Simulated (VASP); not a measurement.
# Li3TeBr (Pm-3m) in VASP: single point with LDA

Aim: the single point of Li3TeBr with LDA.

All numbers are computed with VASP 6.6.1; they aren't measurements. Logs are shortened: lines on timing, memory, paths and dates and some standing lists are left out, and cuts for length are marked.

### Step 1. The cell of the first run

It takes space group Pm-3m (No. 221, cubic). The conventional cell has a = 5.643 Å, b = 5.643 Å, c = 5.643 Å, α = 90.00°, β = 90.00°, γ = 90.00°. Br (site symmetry m-3m) has 12 Li at 3.99 Å and 8 Te at 4.89 Å within 5.2 Å. Within 3.7 Å of Te (site symmetry m-3m) lie 6 Li at 2.82 Å. Li (site symmetry 4/mmm) has 2 Te at 2.82 Å within 3.7 Å.

### Step 2. Single point, LDA

The input, INCAR:

```
  PREC = Accurate
  ENCUT = 520
  EDIFF = 1E-6
  ISMEAR = 0
  SIGMA = 0.1
  LREAL = False
  LASPH = True
  NELM = 80
  ALGO = Normal
  ISIF = 2
  LWAVE = False
  LCHARG = False
  GGA = CA
  NBANDS = 19
```

The input, KPOINTS:

```
regular mesh
0
Gamma
  4 4 4
```

The input, POSCAR:

```
Li3TeBr
1.0
    5.6430000000      0.0000000000      0.0000000000
    0.0000000000      5.6430000000      0.0000000000
    0.0000000000      0.0000000000      5.6430000000
Br Te Li
1 1 3
Direct
    0.0000000000      0.0000000000      0.0000000000
    0.5000000000      0.5000000000      0.5000000000
    0.5000000000      0.5000000000      0.0000000000
    0.5000000000      0.0000000000      0.5000000000
    0.0000000000      0.5000000000      0.5000000000
```

Potentials or basis: VASP PAW LDA potentials, release 64 (Br, Te, Li_sv).

Launch:

```
cat potpaw_LDA.64/Br/POTCAR potpaw_LDA.64/Te/POTCAR potpaw_LDA.64/Li_sv/POTCAR > POTCAR
mpirun -np 1 vasp_std > vasp.out
```

OUTCAR:

```text
PREC = Accurate
   ENCUT = 520
   EDIFF = 1E-6
   ISMEAR = 0
   LREAL = False
   LASPH = True
   NELM = 80
   ISIF = 2
   GGA = CA

 ion  position               nearest neighbor table
   1  0.000  0.000  0.000-
   2  0.500  0.500  0.500-   3 2.82   4 2.82   5 2.82   3 2.82   4 2.82   5 2.82
   3  0.500  0.500  0.000-   2 2.82   2 2.82
   4  0.500  0.000  0.500-   2 2.82   2 2.82
   5  0.000  0.500  0.500-   2 2.82   2 2.82

  LATTYP: Found a simple cubic cell.
 ALAT       =     5.6430000000

  Lattice vectors:

 A1 = (   5.6430000000,   0.0000000000,   0.0000000000)
 A2 = (   0.0000000000,   5.6430000000,   0.0000000000)
 A3 = (   0.0000000000,   0.0000000000,   5.6430000000)

Analysis of symmetry for initial positions (statically):
=====================================================================
 Subroutine PRICEL returns:
 Original cell was already a primitive cell.

 Routine SETGRP: Setting up the symmetry group for a
 simple cubic supercell.

 Subroutine GETGRP returns: Found 48 space group operations
 (whereof 48 operations were pure point group operations)
 out of a pool of 48 trial point group operations.

The static configuration has the point symmetry O_h .

Analysis of symmetry for dynamics (positions and initial velocities):
=====================================================================
 Subroutine PRICEL returns:
 Original cell was already a primitive cell.

 Routine SETGRP: Setting up the symmetry group for a
 simple cubic supercell.

 Subroutine GETGRP returns: Found 48 space group operations
 (whereof 48 operations were pure point group operations)
 out of a pool of 48 trial point group operations.

The dynamic configuration has the point symmetry O_h .

 Subroutine INISYM returns: Found 48 space group operations
 (whereof 48 operations are pure point group operations),
 and found     1 'primitive' translations

----------------------------------------------------------------------------------------

                                     Primitive cell

  volume of cell :     179.6926

  direct lattice vectors                    reciprocal lattice vectors
     5.643000000  0.000000000  0.000000000     0.177210704  0.000000000  0.000000000
     0.000000000  5.643000000  0.000000000     0.000000000  0.177210704  0.000000000
     0.000000000  0.000000000  5.643000000     0.000000000  0.000000000  0.177210704

  length of vectors
     5.643000000  5.643000000  5.643000000     0.177210704  0.177210704  0.177210704

  position of ions in fractional coordinates (direct lattice)
     0.000000000  0.000000000  0.000000000
     0.500000000  0.500000000  0.500000000
     0.500000000  0.500000000  0.000000000
     0.500000000  0.000000000  0.500000000
     0.000000000  0.500000000  0.500000000

  ion indices of the primitive-cell ions
   primitive index   ion index
                 1           1
                 2           2
                 3           3
                 4           4
                 5           5

----------------------------------------------------------------------------------------

 KPOINTS: regular mesh

Automatic generation of k-mesh.
 Grid dimensions read from file:
 generate k-points for:    4    4    4

 Generating k-lattice:

  Cartesian coordinates                     Fractional coordinates (reciprocal lattice)
     0.044302676  0.000000000  0.000000000     0.250000000  0.000000000  0.000000000
     0.000000000  0.044302676  0.000000000     0.000000000  0.250000000  0.000000000
     0.000000000  0.000000000  0.044302676     0.000000000  0.000000000  0.250000000

  Length of vectors
     0.044302676  0.044302676  0.044302676

  Shift w.r.t. Gamma in fractional coordinates (k-lattice)
     0.000000000  0.000000000  0.000000000

 Subroutine IBZKPT returns following result:
 ===========================================

 Found     10 irreducible k-points:

 Following reciprocal coordinates:
            Coordinates               Weight
  0.000000  0.000000  0.000000      1.000000
  0.250000  0.000000  0.000000      6.000000
  0.500000  0.000000  0.000000      3.000000
  0.250000  0.250000  0.000000     12.000000
  0.500000  0.250000  0.000000     12.000000
  0.500000  0.500000  0.000000      3.000000
  0.250000  0.250000  0.250000      8.000000
  0.500000  0.250000  0.250000     12.000000
  0.500000  0.500000  0.250000      6.000000
  0.500000  0.500000  0.500000      1.000000
   k-points           NKPTS =     10   k-points in BZ     NKDIM =     10   number of bands    NBANDS=     19
   number of dos      NEDOS =    301   number of ions     NIONS =      5
   total plane-waves  NPLWV =  74088
   dimension x,y,z NGX =    42 NGY =   42 NGZ =   42
   dimension x,y,z NGXF=    84 NGYF=   84 NGZF=   84
   ions per type =               1   1   3
   NGX,Y,Z   is equivalent  to a cutoff of  12.37, 12.37, 12.37 a.u.
   NGXF,Y,Z  is equivalent  to a cutoff of  24.75, 24.75, 24.75 a.u.
 SYSTEM =  unknown system
   PREC   = accura    normal or accurate (medium, high low for compatibility)
   ISTART =      0    job   : 0-new  1-cont  2-samecut
   ICHARG =      2    charge: 1-file 2-atom 10-const
   ISPIN  =      1    spin polarized calculation?
   LNONCOLLINEAR =      F non collinear calculations
   LSORBIT =      F    spin-orbit coupling
   LASPH  =      T    aspherical Exc in radial PAW
   ENCUT  =  520.0 eV  38.22 Ry    6.18 a.u.  10.49 10.49 10.49*2*pi/ulx,y,z
   NELM   =     80;   NELMIN=  2; NELMDL= -5     # of ELM steps
   EDIFF  = 0.1E-05   stopping-criterion for ELM
   LREAL  =      F    real-space projection
   EDIFFG = 0.1E-04   stopping-criterion for IOM
   NSW    =      0    number of steps for IOM
   IBRION =     -1    ionic relax: 0-MD 1-quasi-New 2-CG
   NFREE  =      0    steps in history (QN), initial steepest desc. (CG)
   ISIF   =      2    stress and relaxation
   ISYM   =      2    0-nonsym 1-usesym 2-fastsym
   POTIM  = 0.5000    time-step for ionic-motion
   TEBEG  =    0.0;   TEEND  =   0.0 temperature during run
   PSTRESS=    0.0 pullay stress
   NELECT =      22.0000    total number of electrons
   NUPDOWN=      -1.0000    fix difference up-down
   EMIN   =  10.00;   EMAX   =-10.00  energy-range for DOS
   EFERMI =   0.00;   METHOD = LEGACY
   ISMEAR =     0;   SIGMA  =   0.10  broadening in eV -4-tet -1-fermi 0-gaus
   EFERMI_NEDOS =   21; number of points for ismear=-14 and -15
   IALGO  =     38    algorithm
   IMIX   =      4    mixing-type and parameters
     AMIX     =   0.40;   BMIX     =  1.00
     AMIX_MAG =   1.60;   BMIX_MAG =  1.00
  volume/ion in A,a.u.               =      35.94       242.53
  Fermi-wavevector in a.u.,A,eV,Ry     =   0.812904  1.536165  8.990895  0.660812
  Thomas-Fermi vector in A             =   1.922531
   LORBIT       =      0    0 simple, 1 ext, 2 COOP (PROOUT), +10 PAW based schemes
   GGA     = CA    functional components
   LHFCALC =     F    Hartree Fock is set to
   AEXX    =    0.0000 exact exchange contribution
   IVDW    =     0    specifies the selected vdW correction
   LEPSILON=     F    determine dielectric tensor
   LRPA    =     F    only Hartree local field effects (RPA)
 non-spin polarized calculation
 Gauss-broadening in eV      SIGMA  =   0.10
  energy-cutoff  :      520.00
  volume of cell :      179.69
 maximum number of plane-waves:      4945
 NGX is ok and might be reduce to    42
   NGX = 21   NGY = 21   NGZ = 21

 number of electron      21.9999974 magnetization

 Free energy of the ion-electron system (eV)
  ---------------------------------------------------
  ext. energy  EPLUGINS =         0.00000000
  ---------------------------------------------------
  free energy    TOTEN  =       -16.23630210 eV

  energy without entropy =      -16.23630210  energy(sigma->0) =      -16.23630210

 E-fermi :  -0.7072     XC(G=0):  -6.6306

 val. band max:       -1.3114749844   @ k =   0.5000   0.5000   0.0000
 cond. band min:       1.2259327065   @ k =   0.0000   0.0000   0.0000
 fundamental gap:      2.5374076909
 Fermi energy:        -0.7071720294

 k-point     1 :       0.0000    0.0000    0.0000
  band No.  band energies     occupation
      1     -46.1722      2.00000
      2     -46.1714      2.00000
      3     -46.1714      2.00000
      4     -13.5525      2.00000
      5     -10.2277      2.00000
      6      -2.3071      2.00000
[... 11 lines left out ...]
     18       5.9229      0.00000
     19       5.9229      0.00000

 k-point     2 :       0.2500    0.0000    0.0000
  band No.  band energies     occupation
      1     -46.1720      2.00000
      2     -46.1715      2.00000
      3     -46.1713      2.00000
      4     -13.5498      2.00000
      5     -10.2329      2.00000
      6      -2.3207      2.00000
[... 11 lines left out ...]
     18       5.5697      0.00000
     19       5.5861      0.00000

 k-point     3 :       0.5000    0.0000    0.0000
  band No.  band energies     occupation
      1     -46.1718      2.00000
      2     -46.1716      2.00000
      3     -46.1714      2.00000
      4     -13.5470      2.00000
      5     -10.2380      2.00000
      6      -2.2906      2.00000
[... 11 lines left out ...]
     18       5.3095      0.00000
     19       5.3095      0.00000

 k-point     4 :       0.2500    0.2500    0.0000
  band No.  band energies     occupation
      1     -46.1719      2.00000
      2     -46.1715      2.00000
      3     -46.1714      2.00000
      4     -13.5472      2.00000
      5     -10.2366      2.00000
      6      -2.4741      2.00000
[... 99 lines left out ...]
     18       5.5965      0.00000
     19       6.2278      0.00000

 k-point     9 :       0.5000    0.5000    0.2500
  band No.  band energies     occupation
      1     -46.1716      2.00000
      2     -46.1716      2.00000
      3     -46.1716      2.00000
      4     -13.5401      2.00000
      5     -10.2458      2.00000
      6      -2.4607      2.00000
[... 11 lines left out ...]
     18       5.5333      0.00000
     19       5.7421      0.00000

 k-point    10 :       0.5000    0.5000    0.5000
  band No.  band energies     occupation
      1     -46.1716      2.00000
      2     -46.1716      2.00000
      3     -46.1716      2.00000
      4     -13.5379      2.00000
      5     -10.2490      2.00000
      6      -2.0403      2.00000
[... 11 lines left out ...]
     18       5.5829      0.00000
     19       5.5829      0.00000

------------------------ aborting loop because EDIFF is reached ----------------------------------------

  FORCE on cell =-STRESS in cart. coord.  units (eV):
  Direction    XX          YY          ZZ          XY          YZ          ZX
  --------------------------------------------------------------------------------------
  -------------------------------------------------------------------------------------
  Total       -3.9206973     -3.9206973     -3.9206973      0.0000000      0.0000000     -0.0000000
  in kB      -34.9577719    -34.9577719    -34.9577719      0.0000000      0.0000000     -0.0000000
  external PRESSURE =     -34.9577719 kB  Pullay stress =       0.0000000 kB

 VOLUME and BASIS-vectors are now :
 -----------------------------------------------------------------------------
  energy-cutoff  :      520.00
  volume of cell :      179.69
      direct lattice vectors                 reciprocal lattice vectors
     5.643000000  0.000000000  0.000000000     0.177210704  0.000000000  0.000000000
     0.000000000  5.643000000  0.000000000     0.000000000  0.177210704  0.000000000
     0.000000000  0.000000000  5.643000000     0.000000000  0.000000000  0.177210704

 POSITION                                       TOTAL-FORCE (eV/Angst)
 -----------------------------------------------------------------------------------
      0.00000      0.00000      0.00000         0.000000      0.000000      0.000000
      2.82150      2.82150      2.82150         0.000000      0.000000      0.000000
      2.82150      2.82150      0.00000         0.000000      0.000000      0.000000
      2.82150      0.00000      2.82150         0.000000      0.000000      0.000000
      0.00000      2.82150      2.82150         0.000000      0.000000      0.000000
 -----------------------------------------------------------------------------------
    total drift:                                0.000000     -0.000000     -0.000000

  FREE ENERGIE OF THE ION-ELECTRON SYSTEM (eV)
  ---------------------------------------------------
  free  energy   TOTEN  =       -16.2363021046 eV

  energy  without entropy=      -16.2363021046  energy(sigma->0) =      -16.23630210
```

Wall time 15 s (1 thread of Intel Xeon 6975P-C (Granite Rapids), shared host); peak memory 0.22 GiB.

What came out:

- Free energy: -16.2363 eV
- Band gap on the k mesh: 2.54 eV (least direct gap 2.65 eV)

Levels at points of the mesh, in eV from the valence-band top:
```tsv
k point	band 8	band 9	band 10	band 11	band 12	band 13	band 14	band 15
(0.00, 0.00, 0.00)	-1.00	-0.12	-0.12	-0.12	2.54	4.53	4.53	7.21
(0.50, 0.00, 0.00)	-0.67	-0.67	-0.42	-0.42	4.36	4.79	5.37	5.39
(0.50, 0.50, 0.00)	-0.58	-0.37	0.00	0.00	3.27	4.39	5.19	5.19
(0.50, 0.50, 0.50)	-0.73	-0.69	-0.69	-0.69	4.43	4.43	4.43	6.84
```

Caveat: the cutoff is under 1.25 times the usual one of these potentials, so pressure, stress and relaxed cells hold a basis-set (Pulay) error; spin-orbit coupling is left out, which moves the levels of the heavy elements.
